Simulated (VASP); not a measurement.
Computed with PBEsol GGA, VASP's PBE PAW potentials (set 64) (plane waves; VASP).

Input for VASP

**KPOINTS**
```
Automatic mesh
0
Gamma
5 5 5
0 0 0
```

POSCAR:
```
Ag2O
1
    4.6250801159     0.0000000000    -0.0000000000
   -0.0000000000     4.6250801159     0.0000000000
    0.0000000000    -0.0000000000     4.6250801159
Ag O
4 2
Direct
  0.7500000000   0.2500000000   0.7500000000
  0.2500000000   0.7500000000   0.7500000000
  0.7500000000   0.7500000000   0.2500000000
  0.2500000000   0.2500000000   0.2500000000
  0.0000000000   0.0000000000   0.0000000000
  0.5000000000   0.5000000000   0.5000000000
```

**INCAR**
```
IBRION = 2
ENCUT = 620   # plane-wave cut-off (eV)
LASPH = .TRUE.   # aspherical one-centre terms
EDIFFG = -0.02
LWAVE = .FALSE.
NSW = 40   # most ionic steps
ALGO = Normal   # blocked Davidson
SYSTEM = Ag2O
GGA = PS
LMAXMIX = 4   # l cut-off of mixed one-centre charges
LCHARG = .FALSE.
PREC = Accurate
ISMEAR = 0   # Gaussian
NELM = 100
PSTRESS = 50
EDIFF = 1E-6
ISIF = 3
LREAL = .FALSE.
SIGMA = 0.05   # width (eV)
```

POTCAR, in this order: Ag O (PBE.64 set). Program: vasp_std.

The run wrote:

### OSZICAR
```
       N       E                     dE             d eps       ncg     rms          rms(c)
DAV:   1     0.431975387325E+03    0.43198E+03   -0.32248E+04   660   0.190E+03
DAV:   2    -0.244687148499E+01   -0.43442E+03   -0.42226E+03   726   0.401E+02
DAV:   3    -0.275432218920E+02   -0.25096E+02   -0.24868E+02   765   0.929E+01
DAV:   4    -0.278583411179E+02   -0.31512E+00   -0.31477E+00   708   0.115E+01
DAV:   5    -0.278611277479E+02   -0.27866E-02   -0.27860E-02   780   0.104E+00    0.246E+01
DAV:   6    -0.241291511996E+02    0.37320E+01   -0.22768E+01   815   0.378E+01    0.142E+01
DAV:   7    -0.239241977028E+02    0.20495E+00   -0.20307E+00   710   0.121E+01    0.102E+01
DAV:   8    -0.240026838458E+02   -0.78486E-01   -0.12807E+00   710   0.610E+00    0.397E+00
DAV:   9    -0.238919194235E+02    0.11076E+00   -0.32555E-01   866   0.374E+00    0.103E+00
DAV:  10    -0.238895388074E+02    0.23806E-02   -0.46336E-02   668   0.122E+00    0.162E-01
DAV:  11    -0.238896078587E+02   -0.69051E-04   -0.49846E-04   748   0.142E-01    0.109E-01
DAV:  12    -0.238896201292E+02   -0.12271E-04   -0.52539E-05   800   0.566E-02    0.575E-02
DAV:  13    -0.238896028625E+02    0.17267E-04   -0.66163E-05   797   0.637E-02    0.491E-03
DAV:  14    -0.238896035986E+02   -0.73617E-06   -0.84332E-06   646   0.171E-02
   1 F= -.20802031E+02 E0= -.20801875E+02  d E =-.208020E+02
```

### OUTCAR
```
------------------------ aborting loop because EDIFF is reached ----------------------------------------
  FORCE on cell =-STRESS in cart. coord.  units (eV):
  Direction    XX          YY          ZZ          XY          YZ          ZX
  --------------------------------------------------------------------------------------
  Total        3.0843530      3.0843530      3.0843530     -0.0000000     -0.0000000     -0.0000000
  in kB       49.9478587     49.9478587     49.9478587     -0.0000000     -0.0000000     -0.0000000
  external PRESSURE =      -0.0521413 kB  Pullay stress =      50.0000000 kB
  volume of cell :       98.94
      direct lattice vectors                 reciprocal lattice vectors
     4.625080116  0.000000000  0.000000000     0.216212471  0.000000000  0.000000000
     0.000000000  4.625080116  0.000000000     0.000000000  0.216212471  0.000000000
     0.000000000  0.000000000  4.625080116     0.000000000  0.000000000  0.216212471
  FREE ENERGIE OF THE ION-ELECTRON SYSTEM (eV)
  ---------------------------------------------------
  free  energy   TOTEN  =       -23.8896035986 eV

  energy  without entropy=      -23.8892915258  energy(sigma->0) =      -23.88944756
  enthalpy is  TOTEN    =       -20.8020308297 eV   P V=        3.0875727689

 reached required accuracy - stopping structural energy minimisation
```
(Selected blocks of OUTCAR.)

**OUTCAR**
```
 val. band max:        5.3322870923   @ k =   0.0000   0.0000   0.0000

 cond. band min:       5.4261849162   @ k =   0.0000   0.0000   0.0000


 Fermi energy:         5.3900550183

 k-point     1 :       0.0000    0.0000    0.0000
  band No.  band energies     occupation
      1     -14.1308      2.00000
      2     -13.2887      2.00000
      3      -2.2511      2.00000
      4      -2.2511      2.00000
      5      -2.2511      2.00000
      6       0.1690      2.00000
      7       0.6297      2.00000
      8       0.6297      2.00000
      9       0.8576      2.00000
     10       0.8576      2.00000
     11       0.8576      2.00000
     12       1.1228      2.00000
     13       1.1228      2.00000
     14       1.1228      2.00000
     15       1.9057      2.00000
     16       1.9057      2.00000
     17       2.0911      2.00000
     18       2.0911      2.00000
     19       2.0911      2.00000
     20       2.3202      2.00000
     21       2.3202      2.00000
     22       2.3202      2.00000
     23       2.5356      2.00000
     24       2.5356      2.00000
     25       2.5356      2.00000
     26       5.3323      1.89773
     27       5.3323      1.89773
     28       5.3323      1.89773
     29       5.4262      0.30682
     30       6.9994      0.00000
     31       6.9994      0.00000
     32      12.8404      0.00000
     33      12.8404      0.00000

 k-point     2 :       0.2000    0.0000    0.0000
  band No.  band energies     occupation
      1     -14.0556      2.00000
      2     -13.3751      2.00000
      3      -2.1068      2.00000
      4      -2.1068      2.00000
      5      -2.0434      2.00000
      6       0.1839      2.00000
      7       0.2019      2.00000
      8       0.2019      2.00000
      9       0.4012      2.00000
     10       0.7447      2.00000
     11       0.9142      2.00000
     12       1.1474      2.00000
     13       1.3894      2.00000
     14       1.3894      2.00000
     15       1.9462      2.00000
...
```

The compound is Ag2O in the cuprite structure. It was relaxed first under an external pressure of 5 GPa.
